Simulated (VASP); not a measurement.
## LiMo: single point with PBE

The system is LiMo.

```
CELL_PARAMETERS angstrom
2.67346 0.00000 0.00000
-1.33673 2.31528 0.00000
0.00000 0.00000 5.00471
ATOMIC_POSITIONS crystal
Li 0.00000 0.00000 0.00000
Mo 0.33333 0.66667 0.50000
```

The cell was built by a generator and needn't be a form met in nature.

* Program: VASP 6.6.1
* Task: single point
* Functional: PBE
* Potentials or basis: VASP PAW PBE potentials, release 64 (Li_sv, Mo_sv)
* Cutoff: 520 eV
* k mesh: 24 × 24 × 12
* Occupations: gaussian, width 0.1 eV
* Spin: no spin polarisation
* Dipole correction: no
* Further INCAR settings: ALGO = Normal; EDIFF = 1e-07; NBANDS = 16

```
Band gap on the k mesh : none (metal or under the smearing width)
```

Levels at points of the mesh, in eV from the Fermi level:
```tsv
k point	band 6	band 7	band 8	band 9	band 10	band 11	band 12	band 13
(0.00, 0.00, 0.00)	-5.49	-3.22	-0.35	-0.35	-0.28	2.94	2.94	5.98
(0.50, 0.00, 0.00)	-4.30	-2.99	-0.74	1.79	2.21	5.22	5.72	6.72
(0.00, 0.00, 0.50)	-5.23	-2.38	-2.26	-0.34	-0.34	2.92	2.92	8.68
(0.50, 0.00, 0.50)	-4.28	-3.11	0.71	1.67	1.73	3.02	5.22	7.75
```

Run time: 2.1 min on 1 thread of Intel(R) Xeon(R) Platinum 8259CL CPU @ 2.50GHz (Skylake/Cascade Lake) (shared host), peak memory 0.3 GiB.
